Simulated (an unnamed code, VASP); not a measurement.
# NiS2 (1T-NiS2 6 layers, AA): VASP beside the unnamed code

One calculation is typed for both programs; each brings its own data sets. How far apart do they land? Of the first pair: The structure shown is the start of the unnamed-code relaxation below; VASP solves that cell, so the two are compared at the walk's first step.

Main program and level: unnamed code; plane waves, with VASP 6.6.1 beside it; PBE with D3(BJ).

## (1) Starting point

The cell holds 18 atoms: 12 S and 6 Ni. Its edges and angles: a = 3.350 Å, b = 3.350 Å, c = 85.424 Å, α = 90.0°, β = 90.0°, γ = 120.0°. Vacuum lies along c.

## (2) the unnamed code: relaxation, PBE with D3(BJ)

The unnamed code runs on its default PAW (the set named soft_2) files.

The two programs are compared at the cell with which this relaxation starts, whose forces are those of its first step.

Input file input.yaml:

```yaml
crystal:
  lattice:
    - [3.35, 0.0, 0.0]
    - [-1.675, 2.9011851027, 0.0]
    - [0.0, 0.0, 85.4244764332]
  atoms:
    - { symbol: S, position: [0.6666666667, 0.3333333333, 0.3406517806] }
    - { symbol: Ni, position: [0.0, 0.0, 0.3525770087] }
    - { symbol: S, position: [0.3333333333, 0.6666666667, 0.3645022368] }
    - { symbol: S, position: [0.6666666667, 0.3333333333, 0.3996209771] }
    - { symbol: Ni, position: [0.0, 0.0, 0.4115462052] }
    - { symbol: S, position: [0.3333333333, 0.6666666667, 0.4234714333] }
    - { symbol: S, position: [0.6666666667, 0.3333333333, 0.4585901736] }
    - { symbol: Ni, position: [0.0, 0.0, 0.4705154017] }
    - { symbol: S, position: [0.3333333333, 0.6666666667, 0.4824406299] }
    - { symbol: S, position: [0.6666666667, 0.3333333333, 0.5175593701] }
    - { symbol: Ni, position: [0.0, 0.0, 0.5294845983] }
    - { symbol: S, position: [0.3333333333, 0.6666666667, 0.5414098264] }
    - { symbol: S, position: [0.6666666667, 0.3333333333, 0.5765285667] }
    - { symbol: Ni, position: [0.0, 0.0, 0.5884537948] }
    - { symbol: S, position: [0.3333333333, 0.6666666667, 0.6003790229] }
    - { symbol: S, position: [0.6666666667, 0.3333333333, 0.6354977632] }
    - { symbol: Ni, position: [0.0, 0.0, 0.6474229913] }
    - { symbol: S, position: [0.3333333333, 0.6666666667, 0.6593482194] }
  periodic: [true, true, false]
kpoints:
  mp_grid: { grid: [12, 12, 1] }
hamiltonian:
  xc: pbe
  dispersion: d3bj
scf:
  occupations: { method: fermi_dirac, width: 0.05 }
  convergence: { dr2_threshold: 1.0e-09 }
relax:
  f_tol: 0.004
  max_steps: 90
  cell: {}
output:
  write_potential: true
  write_density: true
  volumetric_format: npy
```

Run with:

```sh
> dft run input.yaml --threads 4 --pin off --max-ram 16384MiB --backend cpu --events-out ev --progress --plain --runs-dir out
```

Numbers of over 12 decimals in the logs are rounded to 6 here.

Output:

```text
Warning: relax.cell: scf.convergence.dr2_threshold = 1e-9 eV is looser than the 1.29901841932e-10 eV advised for a relaxation that steers and ends on the stress (1e-10 eV for each atom of the cell: 18, times the square of relax.cell.stress_2d_tol = 0.05 N/m over 37.2 Å (the atoms' height at the walk's start and 5 Å past either face), 1.343e-2 GPa, over a crystal's default 0.05). What an SCF threshold leaves in a stress goes as its square root, and in the free energy as the threshold itself, and one threshold admits the most on a small cell: [figures from the program's tests cut] Set scf.convergence.dr2_threshold to 1.29901841932e-10 eV or tighter. [rest of the remark cut]
Engine: dft, aarch64-unknown-linux-gnu
Pseudopotentials: kind: paw
Pseudopotential: S, paw, valence charge 6, recommended cutoff 420 eV (normal), S.paw
Pseudopotential: Ni, paw, valence charge 18, recommended cutoff 420 eV (normal), Ni.paw
Functional definition: PBE
  parameter kappa = 0.804
  parameter beta = 0.066725
  exchange = pbe_x(kappa = kappa, mu = beta*pi^2/3)
  correlation = pbe_c(beta = beta)
Crystal: 18 atoms, lattice volume = 830.238 Å³
Basis set: ecut = 420 eV, 16413 PW (Γ), exchange–correlation on 48×48×1152 points (8 copies of the dense FFT grid, shifted against one another)
Bands: 108, of which v1, the nominal top of the filled ones, is band 90 counted from 1 (89 counted from 0)
Symmetry: 12 space group operations
Space group: P-3m1 (ITA 164), of the structure as read, at distance tolerance 9.4e-5 Å
k-points: 19 of 144
Non-local potential: S, projectors of the file, l = 0: 2, l = 1: 2, l = 2: 2
Non-local potential: Ni, projectors of the file, l = 0: 3, l = 1: 2, l = 2: 3, l = 3: 1
PAW form: soft (Blöchl's): semilocal exchange-correlation on the pseudo side does not see the compensation charge
PAW one-centre angular grid: S, 110 points (default); XC on 64 Gauss nodes
PAW one-centre angular grid: Ni, 590 points (default); XC on 64 Gauss nodes
Initial density: superposition of atomic densities (neutral atoms: chi_scale 0, normalization atom), corrected by the library's trained network
Initial wavefunctions: pseudopotential atomic-orbital guess
Functional: x = pbe(κ = 0.804, μ = 0.219515), c = pbe(β = 0.066725)
SCF iter   1: F=—  HF=-45871.540931 eV  |F-HF|=—  |Δ(HF+E_count)|=         —  Δρ=3.26e-3  dr2=5.24e-1  ethr=1.77e-3  ⟨swp⟩=14.7  Hψ=13817  notcnv=0  defer=20
preconditioner: auto → LDOS  [metal: Δε(μ)=0.047 eV  Ē_g=8.140 eV  σ=0.050 eV  W_gap=0.22  n_scr=56 (ndim 8)  ℏωp=14.8 eV  f_vac=0.643  D(μ)=5.67/eV (n_scr^D=30)  β→1.0]
SCF iter   2: F=—  HF=-45871.542583 eV  |F-HF|=—  |Δ(HF+E_count)|=   1.65e-3  Δρ=3.33e-3  dr2=8.49e-2  ethr=2.91e-4  ⟨swp⟩=4.0  Hψ=3614  notcnv=0  defer=28
SCF iter   3: F=—  HF=-45871.540429 eV  |F-HF|=—  |Δ(HF+E_count)|=   2.15e-3  Δρ=2.15e-3  dr2=3.56e-2  ethr=4.72e-5  ⟨swp⟩=2.7  Hψ=4042  notcnv=0  defer=28
SCF iter   4: F=—  HF=-45871.538413 eV  |F-HF|=—  |Δ(HF+E_count)|=   2.02e-3  Δρ=5.42e-4  dr2=3.70e-3  ethr=1.98e-5  ⟨swp⟩=2.9  Hψ=3246  notcnv=0  defer=27
SCF iter   5: F=—  HF=-45871.538357 eV  |F-HF|=—  |Δ(HF+E_count)|=   5.56e-5  Δρ=1.02e-4  dr2=2.93e-4  ethr=2.05e-6  ⟨swp⟩=2.3  Hψ=3041  notcnv=0  defer=28
SCF iter   6: F=—  HF=-45871.538436 eV  |F-HF|=—  |Δ(HF+E_count)|=   7.89e-5  Δρ=6.56e-5  dr2=3.83e-5  ethr=1.63e-7  ⟨swp⟩=3.1  Hψ=4375  notcnv=0  defer=28
SCF iter   7: F=—  HF=-45871.538364 eV  |F-HF|=—  |Δ(HF+E_count)|=   7.22e-5  Δρ=2.57e-5  dr2=9.70e-6  ethr=2.13e-8  ⟨swp⟩=2.9  Hψ=3932  notcnv=0  defer=28
SCF iter   8: F=—  HF=-45871.538399 eV  |F-HF|=—  |Δ(HF+E_count)|=   3.43e-5  Δρ=1.29e-5  dr2=1.65e-6  ethr=5.39e-9  ⟨swp⟩=2.3  Hψ=2954  notcnv=0  defer=28
SCF iter   9: F=—  HF=-45871.538399 eV  |F-HF|=—  |Δ(HF+E_count)|=   5.36e-7  Δρ=3.89e-6  dr2=2.72e-7  ethr=9.19e-10  ⟨swp⟩=2.6  Hψ=3248  notcnv=0  defer=28
SCF iter  10: F=—  HF=-45871.538400 eV  |F-HF|=—  |Δ(HF+E_count)|=   5.99e-7  Δρ=2.35e-6  dr2=4.74e-8  ethr=1.51e-10  ⟨swp⟩=2.3  Hψ=3487  notcnv=0  defer=28
SCF iter  11: F=—  HF=-45871.538400 eV  |F-HF|=—  |Δ(HF+E_count)|=   5.15e-8  Δρ=7.86e-7  dr2=5.52e-9  ethr=2.63e-11  ⟨swp⟩=2.7  Hψ=3440  notcnv=0  defer=28
SCF iter  12: F=-45871.538400 eV  HF=-45871.538400 eV  |F-HF|=4.69e-9  |Δ(HF+E_count)|=   2.31e-8  Δρ=1.94e-7  dr2=2.49e-10  ethr=1.00e-12  ⟨swp⟩=11.3  Hψ=16136  notcnv=0
SCF 1 converged in 12 iterations: F = -45871.538400 eV  dr2 = 2.49e-10
[...]
SCF converged after 10 iterations
an eigenvalue changed by more than its tolerance at an iteration that met the thresholds in force, so the SCF went on 2 times, its first undamped step at iteration 7: the last check found none over its tolerance
Free energy (F): -45873.650320 eV
Harris-Foulkes:  -45873.650320 eV  (|F-HF|=4.73e-10)
Internal energy: -45873.579004 eV  (E = F + TS)
E sigma→0 (E₀):  -45873.614662 eV
Entropy (-TS):   -0.071316 eV (-3.962 meV/atom)
Fermi energy:    -5.515326 eV
--- Per-component energies (eV) ---
  E_band       = -5259.624688
  E_kinetic    = 2972.583899
  E_local      = -3785863.935901  (includes V_loc(G=0)·N_el)
  E_nonlocal   = 4136.924070
  E_hartree    = 1889189.627511
  E_xc         = -1676.700402
  E_vxc        = -1709.792197  (∫ρ·V_xc dr)
  E_paw        = -16961.906610  (= ΣΔE_a)
  E_vpaw       = -3174.665543  (= ΣTr[D̂ρ^β])
  E_aug_tail   = 0.003036  (compensation charges beyond the density's cutoff)
  E_ewald      = 1862336.531934
  E_disp       = -6.706541  (pairwise vdW)
  E_smearing   = -0.071316  (= −TS)
  E_closure    = -0.000000  (closes the sum)
  Σ components = -45873.650320   (vs F -45873.650320, Δ=0.00e0)
--- Forces (eV/Å), atoms counted from 1 ---
  atom   1  S      0.00000000    -0.00000000     0.00057189
  atom   2  Ni     0.00000000    -0.00000000     0.00013308
  atom   3  S     -0.00000000     0.00000000    -0.00080217
  atom   4  S      0.00000000    -0.00000000     0.00214030
  atom   5  Ni    -0.00000000    -0.00000000    -0.00385453
  atom   6  S      0.00000000     0.00000000     0.00200590
  atom   7  S      0.00000000     0.00000000    -0.00116808
  atom   8  Ni     0.00000000    -0.00000000     0.00042349
  atom   9  S      0.00000000     0.00000000     0.00077168
  atom  10  S      0.00000000    -0.00000000    -0.00077168
  atom  11  Ni    -0.00000000     0.00000000    -0.00042349
  atom  12  S      0.00000000     0.00000000     0.00116808
  atom  13  S      0.00000000     0.00000000    -0.00200590
  atom  14  Ni     0.00000000     0.00000000     0.00385453
  atom  15  S      0.00000000     0.00000000    -0.00214030
  atom  16  S      0.00000000    -0.00000000     0.00080217
  atom  17  Ni     0.00000000     0.00000000    -0.00013308
  atom  18  S     -0.00000000     0.00000000    -0.00057189
  max |Σ_I F_I| component: 3.47e-18 eV/Å
--- 2D stress c σ (N/m, compression-positive) ---
       -0.014026      -0.000000      -0.000000
       -0.000000      -0.014026      -0.000000
       -0.000000      -0.000000      -0.000000
  P = ½ c Tr σ = -0.0140 N/m
--- Band table (eV; the first three rows and the last of 19) ---
  k-point 0: bands = [... 86 lower, -5.5969, -5.0348, -4.6228, -4.6228, -4.5227, -4.4587, -4.4587, -4.2458, ... 14 higher]
  k-point 1: bands = [... 86 lower, -5.3139, -5.2475, -5.0220, -4.7545, -4.7217, -4.5630, -4.5322, -4.3808, ... 14 higher]
  k-point 2: bands = [... 86 lower, -6.0156, -5.7531, -5.4703, -5.1391, -4.8946, -4.8710, -4.7578, -4.6754, ... 14 higher]
  k-point 18: bands = [... 86 lower, -7.1966, -7.1966, -7.1019, -7.1019, -5.6939, -5.6939, -5.4149, -5.4149, ... 14 higher]
  the weakly bound empty levels are not read free of the cell's end (no_gap_told)
--- Relaxed structure (14 steps of the walk, 13 accepted, 1 SCFs on fresh bases) ---
  F+E_penalty+E_count = -45873.65031997 eV   max|allowed force component| = 3.855e-3 eV/Å   (the final SCF, on the basis selected at the relaxed cell)
  cell:  # Å, volume = 835.3609 Å³
    - [3.360320, 0, 0]
    - [-1.680160, 2.910122, 0]
    - [0, 0, 85.4244764332]
  atoms:
    - { symbol: S, position: [0.666667, 0.333333, 0.356029] }
    - { symbol: Ni, position: [0, 0, 0.369742] }
    - { symbol: S, position: [0.333333, 0.666667, 0.383075] }
    - { symbol: S, position: [0.666667, 0.333333, 0.408411] }
    - { symbol: Ni, position: [0, 0, 0.421870] }
    - { symbol: S, position: [0.333333, 0.666667, 0.435404] }
    - { symbol: S, position: [0.666667, 0.333333, 0.460505] }
    - { symbol: Ni, position: [0, 0, 0.473995] }
    - { symbol: S, position: [0.333333, 0.666667, 0.487525] }
    - { symbol: S, position: [0.666667, 0.333333, 0.512475] }
    - { symbol: Ni, position: [0, 0, 0.526005] }
    - { symbol: S, position: [0.333333, 0.666667, 0.539495] }
    - { symbol: S, position: [0.666667, 0.333333, 0.564596] }
    - { symbol: Ni, position: [0, 0, 0.578130] }
    - { symbol: S, position: [0.333333, 0.666667, 0.591589] }
    - { symbol: S, position: [0.666667, 0.333333, 0.616925] }
    - { symbol: Ni, position: [0, 0, 0.630258] }
    - { symbol: S, position: [0.333333, 0.666667, 0.643971] }
```

Run time: 18 min. Hardware: 4 threads of Arm Neoverse N1, shared host; peak memory 2.9 GiB.

[end of part 1 of 2]

[Lines on the potential files, build, host, timing and source positions are cut from VASP's logs without a mark.]

[Logs are printed without paths, hosts, clocks, repeated set-up lines and the standing remarks that a program may print on its own settings, such as how far it seeks lower states.]

[Hosts, paths, dates, database ids (printed as entryN), source tags and the programs' standing remarks are cut or masked in the printed files.]

[VASP runs that did not converge can be left out without a line of their own.]
